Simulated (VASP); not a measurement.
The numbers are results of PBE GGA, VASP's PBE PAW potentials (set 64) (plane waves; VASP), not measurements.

VASP input:

**INCAR**
```
# general
SYSTEM =Ba
PREC   =Accurate
ENCUT  =480
LREAL  =F
LASPH  =T

# electronic loop
EDIFF  =1E-7
NELM   =100
ALGO   =Normal
LMAXMIX=4

# smearing
ISMEAR =1
SIGMA  =0.1

# functional
GGA    =PE

# ions
ISIF   =2

# output
LWAVE  =F
LCHARG =F
```

### POSCAR
```
Ba
1
   -2.5006015044     2.5131673411     2.5006015044
    2.5006015044    -2.5131673411     2.5006015044
    2.5006015044     2.5131673411    -2.5006015044
Ba
1
Direct
  0.0000000000   0.0000000000   1.0000000000
```

File KPOINTS:
```
Automatic mesh
0
Gamma
10 10 10
0 0 0
```

POTCAR, in this order: Ba_sv (PBE.64 set). Program: vasp_std.

The run wrote:

File OSZICAR:
```
       N       E                     dE             d eps       ncg     rms          rms(c)
DAV:   1     0.547553900011E+02    0.54755E+02   -0.41172E+03  1844   0.853E+02
DAV:   2     0.292968177607E+00   -0.54462E+02   -0.53618E+02  2159   0.147E+02
DAV:   3    -0.186210372202E+01   -0.21551E+01   -0.21389E+01  2398   0.337E+01
DAV:   4    -0.190569698732E+01   -0.43593E-01   -0.43500E-01  2889   0.413E+00
DAV:   5    -0.190603344940E+01   -0.33646E-03   -0.33640E-03  2651   0.262E-01    0.163E+00
DAV:   6    -0.190553622460E+01    0.49722E-03   -0.26607E-03  2560   0.621E-01    0.972E-01
DAV:   7    -0.190587658308E+01   -0.34036E-03   -0.64671E-03  2068   0.102E+00    0.432E-02
DAV:   8    -0.190605917348E+01   -0.18259E-03   -0.34351E-04  2996   0.123E-01    0.271E-02
DAV:   9    -0.190606669883E+01   -0.75254E-05   -0.78589E-06  2476   0.295E-02    0.786E-03
DAV:  10    -0.190606848036E+01   -0.17815E-05   -0.45316E-06  2509   0.162E-02    0.204E-03
DAV:  11    -0.190606865643E+01   -0.17608E-06   -0.53367E-07  2621   0.797E-03    0.833E-04
DAV:  12    -0.190606848979E+01    0.16664E-06   -0.31175E-08  1278   0.162E-03    0.971E-05
DAV:  13    -0.190606849105E+01   -0.12565E-08   -0.44811E-09  1222   0.464E-04
   1 F= -.19060685E+01 E0= -.19058687E+01  d E =-.599514E-03
```

### OUTCAR
```
------------------------ aborting loop because EDIFF is reached ----------------------------------------
  FORCE on cell =-STRESS in cart. coord.  units (eV):
  Direction    XX          YY          ZZ          XY          YZ          ZX
  --------------------------------------------------------------------------------------
  Total        0.0499641      0.0402443      0.0499641     -0.0000000      0.0000000      0.0000000
  in kB        1.2734980      1.0257574      1.2734980     -0.0000000      0.0000000      0.0000000
  external PRESSURE =       1.1909178 kB  Pullay stress =       0.0000000 kB
  volume of cell :       62.86
      direct lattice vectors                 reciprocal lattice vectors
    -2.500601504  2.513167341  2.500601504     0.000000000  0.198952132  0.199951891
     2.500601504 -2.513167341  2.500601504     0.199951891  0.000000000  0.199951891
     2.500601504  2.513167341 -2.500601504     0.199951891  0.198952132  0.000000000
 POSITION                                       TOTAL-FORCE (eV/Angst)
 -----------------------------------------------------------------------------------
      0.00000      0.00000      0.00000        -0.000000     -0.000000      0.000000
 -----------------------------------------------------------------------------------
    total drift:                                0.000000      0.000000     -0.000000
  FREE ENERGIE OF THE ION-ELECTRON SYSTEM (eV)
  ---------------------------------------------------
  free  energy   TOTEN  =        -1.9060684911 eV

  energy  without entropy=       -1.9054689775  energy(sigma->0) =       -1.90586865
```
(Selected blocks of OUTCAR.)

The compound is Ba in the bcc structure. This cell was strained or had an atom moved on purpose.
